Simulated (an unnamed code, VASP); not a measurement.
# Cross-check of H121C20N5O48 between VASP and the unnamed code

Wanted: the spread between two codes on one cell, functional and k mesh. The cell is taken from a series of runs on this material, whose earlier steps may have relaxed, scaled, displaced or heated it; both programs get it as it stands.

Main program and level: unnamed code; plane waves, with VASP 6.6.1 beside it; r2SCAN with D4.

**1. The starting structure**

The cell holds 194 atoms: 20 C, 5 N, 121 H and 48 O. Its edges and angles: a = 12.622 Å, b = 12.622 Å, c = 12.622 Å, α = 90.0°, β = 90.0°, γ = 90.0°.

**2. VASP: single point, r2SCAN with D4**

With cell and atoms fixed, the geometry can't cause a difference; cores, projectors, grids and the points listed under the comparison can.

Lines of VASP's logs that name or quote its potential files are left out.

Contents of INCAR:

```
SYSTEM = H121C20N5O48
PREC = Accurate
ENCUT = 660
EDIFF = 1E-06
NELM = 120
ISMEAR = 0
SIGMA = 0.01
LREAL = Auto
ALGO = Normal
METAGGA = R2SCAN
IVDW = 13
VDW_S6 = 1
VDW_S8 = 0.6018749
VDW_A1 = 0.51559235
VDW_A2 = 5.77342911
LASPH = .TRUE.
NBANDS = 400
LORBIT = 11
LWAVE = .FALSE.
LCHARG = .FALSE.
ISIF = 2
GGA_COMPAT = .FALSE.
EFERMI = MIDGAP
LMIXTAU = .TRUE.
NCORE = 4
```

Contents of POSCAR:

```
H121C20N5O48
1.0
   12.6223400000      0.0000000000      0.0000000000
    0.0000000000     12.6223400000      0.0000000000
    0.0000000000      0.0000000000     12.6223400000
C N H O
20 5 121 48
Direct
    0.3296500000      0.1643400000      0.2751900000
    0.3691400000      0.1970000000      0.1748000000
    0.2930600000      0.1715400000      0.1005400000
    0.2311200000      0.1201300000      0.2578400000
    0.0924300000      0.8258900000      0.3828900000
    0.9967200000      0.8321000000      0.3240300000
    0.9328000000      0.7498300000      0.3578800000
    0.0834200000      0.7404600000      0.4502900000
    0.4917900000      0.9336800000      0.2945000000
    0.5850500000      0.9961400000      0.2897800000
    0.6687000000      0.9325500000      0.3198500000
    0.5215900000      0.8338100000      0.3273900000
    0.0428800000      0.1950600000      0.5045900000
    0.9308000000      0.2056600000      0.4992000000
    0.8887400000      0.1046000000      0.4955800000
    0.0649100000      0.0879700000      0.5040000000
    0.8793700000      0.8429300000      0.6561500000
    0.8633500000      0.9339600000      0.7207000000
    0.7579600000      0.9617700000      0.7120600000
    0.7831700000      0.8185400000      0.6104900000
    0.2101900000      0.1252300000      0.1521000000
    0.9865000000      0.6951600000      0.4344400000
    0.6292000000      0.8345300000      0.3426600000
    0.9711100000      0.0348300000      0.4981400000
    0.7106000000      0.8910800000      0.6453200000
    0.3694700000      0.1705700000      0.3505500000
    0.4441500000      0.2344200000      0.1585700000
    0.2914700000      0.1829600000      0.0159700000
    0.1437800000      0.0945600000      0.1176300000
    0.1743500000      0.0863800000      0.3118200000
[... 158 atom lines left out ...]
    0.6830500000      0.2721700000      0.0351000000
    0.8398600000      0.3803400000      0.1414300000
    0.8291900000      0.1896900000      0.2587600000
    0.5334500000      0.4247100000      0.0917800000
    0.2425000000      0.6317200000      0.6997300000
    0.4825500000      0.0851600000      0.6257300000
```

Contents of KPOINTS:

```
Automatic mesh
0
Gamma
1 1 1
0 0 0
```

The projector-augmented-wave data sets are C, N, H and O (PBE family, release 64).

Command:

```console
mpirun -np 16 vasp_gam
```

Numbers of over 12 decimals in the logs are rounded to 6 here.

The log of the run:

```text
[banner, memory and clock lines left out]
running   16 mpi-ranks, on    1 nodes
[...]
|                                                                             |
|               ----> ADVICE to this user running VASP <----                  |
|                                                                             |
|     You enforced a specific xc type in the INCAR file but a different       |
|     [... a line on the potential file left out ...]
|     I HOPE YOU KNOW WHAT YOU ARE DOING!                                     |
|                                                                             |

 LDA part: xc-table for (None), standard interpolation
 POSCAR, INCAR and KPOINTS ok, starting setup
[...]
entering main loop
       N       E                     dE             d eps       ncg     rms          rms(c)
DAV:   1     0.432543486430E+04    0.43254E+04   -0.31486E+05   816   0.146E+03
DAV:   2    -0.828998103003E+03   -0.51544E+04   -0.48796E+04   984   0.326E+02
DAV:   3    -0.134151103038E+04   -0.51251E+03   -0.50858E+03  1000   0.105E+02
DAV:   4    -0.135086807199E+04   -0.93570E+01   -0.93310E+01   976   0.155E+01
[...]
DAV:  31    -0.109692464729E+04   -0.25355E-05   -0.12747E-06   616   0.298E-03    0.802E-04
DAV:  32    -0.109692464833E+04   -0.10412E-05   -0.10230E-06   632   0.220E-03    0.841E-04
DAV:  33    -0.109692464858E+04   -0.25128E-06   -0.19375E-07   608   0.111E-03
   1 F= -.11001154E+04 E0= -.11001154E+04  d E =0.000000E+00
```

Parts of OUTCAR (step 2):

```text
  FREE ENERGIE OF THE ION-ELECTRON SYSTEM (eV)
  ---------------------------------------------------
  free  energy   TOTEN  =     -1100.1154216521 eV

  energy  without entropy=    -1100.1154216521  energy(sigma->0) =    -1100.11542165
```

The run ends at a pressure of -0.59 GPa, with forces up to 0.18 eV/Å.

(Continued in part 2 of 2.)

[Lines on the potential files, build, host, timing and source positions are cut from VASP's logs without a mark.]

[Logs are printed without paths, hosts, clocks, repeated set-up lines and the standing remarks that a program may print on its own settings, such as how far it seeks lower states.]

[Hosts, paths, dates, database ids (printed as entryN), source tags and the programs' standing remarks are cut or masked in the printed files.]

[VASP runs that did not converge can be left out without a line of their own.]
